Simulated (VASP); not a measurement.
Energy against volume of EuS (rock salt). These are PW91 GGA, VASP's PBE PAW potentials (set 64) (plane waves; VASP) values and carry that method's errors. Numerical set-up: 520 eV cut-off, 8×8×8 Γ-centred mesh, Gaussian smearing of 0.050 eV, potentials Eu_2 S.

The 4f electrons are frozen in the core of the lanthanide potential, so 4f levels, which can set the real gap, and their magnetism are missing.

```json
[
 {"V (Å³/atom)": "23.801", "E (eV/atom)": "-5.35356"},
 {"V (Å³/atom)": "24.561", "E (eV/atom)": "-5.36792"},
 {"V (Å³/atom)": "25.321", "E (eV/atom)": "-5.37245"},
 {"V (Å³/atom)": "26.080", "E (eV/atom)": "-5.36862"}
]
```

Problem. Fit these four points and predict the energy of the run at 26.840 Å³/atom.

Solution. A cubic in V^(−2/3), the third-order Birch-Murnaghan form, passes through the four points with V0 = 25.33 Å³/atom and B0 = 59 GPa, and gives -5.3577 eV/atom there. The run gave -5.3577 eV/atom, -0.0 meV/atom from the fit; all five points give B0 = 59 GPa.

The compound is EuS in the rock salt structure. It was relaxed first.
